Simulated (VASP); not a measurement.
All values below come from PBE GGA, VASP's PBE PAW potentials (set 64) (plane waves; VASP).

Input for VASP

KPOINTS:
```
Automatic mesh
0
Gamma
9 9 1
0 0 0
```

File POSCAR:
```
WSe2
1
    3.2744470000     0.0000000000     0.0000000000
   -1.6372230000     2.8357550000     0.0000000000
    0.0000000000     0.0000000000    22.1930000000
W Se
2 4
Direct
  0.6666670000   0.3333330000   0.6547470000
  0.3333330000   0.6666670000   0.3452530000
  0.3333330000   0.6666670000   0.7296440000
  0.6666670000   0.3333330000   0.2703560000
  0.6666670000   0.3333330000   0.4201500000
  0.3333330000   0.6666670000   0.5798500000
```

**INCAR**
```
# general
SYSTEM =WSe2
PREC   =Accurate
ENCUT  =300
LREAL  =.FALSE.
LASPH  =.TRUE.

# electronic loop
EDIFF  =1E-6
NELM   =100
ALGO   =Normal
LMAXMIX=6

# smearing
ISMEAR =1
SIGMA  =0.2

# functional
GGA    =PE

# ions
ISIF   =2

# output
LWAVE  =.FALSE.
LCHARG =.FALSE.

# other
LDIPOL =.TRUE.
IDIPOL =3
DIPOL  =0.5 0.5 0.5
```

POTCAR, in this order: W_sv Se (PBE.64 set). Program: vasp_std.

The run wrote:

OSZICAR:
```
       N       E                     dE             d eps       ncg     rms          rms(c)
DAV:   1     0.367386251666E+03    0.36739E+03   -0.22519E+04   936   0.100E+03
DAV:   2    -0.190185354758E+02   -0.38640E+03   -0.37910E+03   922   0.304E+02
DAV:   3    -0.442606387883E+02   -0.25242E+02   -0.25065E+02   922   0.747E+01
DAV:   4    -0.450133085158E+02   -0.75267E+00   -0.75054E+00   985   0.133E+01
DAV:   5    -0.450306910112E+02   -0.17382E-01   -0.17373E-01   956   0.204E+00    0.309E+01
DAV:   6    -0.435313649736E+02    0.14993E+01   -0.97280E+00   852   0.175E+01    0.114E+01
DAV:   7    -0.433103995889E+02    0.22097E+00   -0.41871E+00   882   0.847E+00    0.547E+00
DAV:   8    -0.431538930420E+02    0.15651E+00   -0.66696E-01  1017   0.464E+00    0.113E+00
DAV:   9    -0.431546722721E+02   -0.77923E-03   -0.64033E-02  1018   0.126E+00    0.807E-01
DAV:  10    -0.431522679336E+02    0.24043E-02   -0.15303E-02  1001   0.787E-01    0.906E-02
DAV:  11    -0.431519492920E+02    0.31864E-03   -0.10607E-03   913   0.199E-01    0.118E-01
DAV:  12    -0.431518260834E+02    0.12321E-03   -0.16578E-04   929   0.658E-02    0.443E-02
DAV:  13    -0.431516592749E+02    0.16681E-03   -0.17884E-04   809   0.454E-02    0.138E-02
DAV:  14    -0.431516714011E+02   -0.12126E-04   -0.53928E-05   858   0.280E-02    0.238E-02
DAV:  15    -0.431517618000E+02   -0.90399E-04   -0.22989E-05   809   0.154E-02    0.153E-02
DAV:  16    -0.431518859885E+02   -0.12419E-03   -0.11319E-05   809   0.121E-02    0.471E-03
DAV:  17    -0.431519646250E+02   -0.78636E-04   -0.20207E-06   673   0.471E-03    0.388E-03
DAV:  18    -0.431520106720E+02   -0.46047E-04   -0.14008E-06   666   0.340E-03    0.229E-03
DAV:  19    -0.431520197366E+02   -0.90647E-05   -0.42367E-07   620   0.230E-03    0.573E-04
DAV:  20    -0.431520214890E+02   -0.17524E-05   -0.99696E-08   603   0.117E-03    0.220E-04
DAV:  21    -0.431520216693E+02   -0.18028E-06   -0.18732E-08   596   0.497E-04
   1 F= -.43152022E+02 E0= -.43152685E+02  d E =0.198850E-02
```

File OUTCAR:
```
------------------------ aborting loop because EDIFF is reached ----------------------------------------
  FORCE on cell =-STRESS in cart. coord.  units (eV):
  Direction    XX          YY          ZZ          XY          YZ          ZX
  --------------------------------------------------------------------------------------
  Total        3.9883937      3.9883957      4.3232946      0.0000007      0.0000000     -0.0000000
  in kB       31.0088687     31.0088843     33.6126483      0.0000055      0.0000000     -0.0000000
  external PRESSURE =      31.8768004 kB  Pullay stress =       0.0000000 kB
  volume of cell :      206.07
      direct lattice vectors                 reciprocal lattice vectors
     3.274447000  0.000000000  0.000000000     0.305395079  0.176319833  0.000000000
    -1.637223000  2.835755000  0.000000000     0.000000000  0.352639773  0.000000000
     0.000000000  0.000000000 22.193000000     0.000000000  0.000000000  0.045059253
 POSITION                                       TOTAL-FORCE (eV/Angst)
 -----------------------------------------------------------------------------------
      1.63723      0.94525     14.53080        -0.000000      0.000000      0.023356
     -0.00000      1.89050      7.66220         0.000000     -0.000000     -0.023356
     -0.00000      1.89050     16.19299        -0.000000      0.000000      0.647304
      1.63723      0.94525      6.00001         0.000000      0.000000     -0.647304
      1.63723      0.94525      9.32439        -0.000000      0.000000      0.624493
     -0.00000      1.89050     12.86861        -0.000000      0.000000     -0.624493
 -----------------------------------------------------------------------------------
    total drift:                                0.000000     -0.000000      0.000000
  FREE ENERGIE OF THE ION-ELECTRON SYSTEM (eV)
  ---------------------------------------------------
  free  energy   TOTEN  =       -43.1520216693 eV

  energy  without entropy=      -43.1540101652  energy(sigma->0) =      -43.15268450
```
(Selected blocks of OUTCAR.)

At this cut-off the stress carries a Pulay error, which pulls relaxed volumes low. The cell holds a wide vacuum, so values per volume refer to the whole cell.

The cell is a sheet with vacuum, built from a database entry that may be metastable or hypothetical.
